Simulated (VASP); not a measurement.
VASP runs on TaS$_{2}$ (space group P-3m1) share one base input (PBE GGA, plane waves, VASP's PBE PAW potentials (set 64)) and change the settings named in each case.

### KPOINTS
```
Automatic mesh
0
Gamma
15 15 7
0 0 0
```

### INCAR
```
SYSTEM = TaS2
PREC = Accurate
ENCUT = 300
EDIFF = 1E-6
NELM = 100
ALGO = Normal
LREAL = .FALSE.
LASPH = .TRUE.
ISMEAR = -1
SIGMA = 0.1
GGA = PE
LMAXMIX = 6
LWAVE = .FALSE.
LCHARG = .FALSE.
ISIF = 2
```

**POSCAR**
```
TaS2
1
    3.3828600000     0.0000000000     0.0000000000
   -1.6914300000     2.9296430000     0.0000000000
    0.0000000000     0.0000000000     6.1679800000
Ta S
1 2
Direct
  0.0000000000   0.0000000000   0.0000000000
  0.6666670000   0.3333330000   0.7542800000
  0.3333330000   0.6666670000   0.2457200000
```

POTCAR, in this order: Ta_pv S (PBE.64 set). Program: vasp_std.

```json
[
 {"change": "base run", "E(σ→0) (eV/atom)": "-7.7112", "pressure (GPa)": "0.92", "−TS (eV)": "-0.0488"},
 {"change": "GGA = PS", "E(σ→0) (eV/atom)": "-8.1774", "pressure (GPa)": "-3.12", "−TS (eV)": "-0.0487"},
 {"change": "GGA_COMPAT = .FALSE., LNONCOLLINEAR = .TRUE., LSORBIT = .TRUE., MAGMOM = 0.0 0.0 0.0 0.0 0.0 0.0 0.0 0.0 0.0, program vasp_ncl", "E(σ→0) (eV/atom)": "-7.9348", "pressure (GPa)": "1.02", "−TS (eV)": "-0.0499"},
 {"change": "KPOINTS 1×1×1 Γ-centred mesh", "E(σ→0) (eV/atom)": "-4.0281", "pressure (GPa)": "31.63", "−TS (eV)": "-0.2696"},
 {"change": "LDAU = .TRUE., LDAUJ = 0 0, LDAUL = 2 -1, LDAUTYPE = 2, LDAUU = 6.0 0", "E(σ→0) (eV/atom)": "-6.0156", "pressure (GPa)": "6.61", "−TS (eV)": "-0.0435"}
]
```
 Energies of different potentials or functionals have different zeros.

The structure comes from a computed database's TaS2 entry (P-3m1); how it stands against other phases isn't given here. The cell was not relaxed at this level. The electron count is odd and the run is not spin-polarised, which forces a metal.
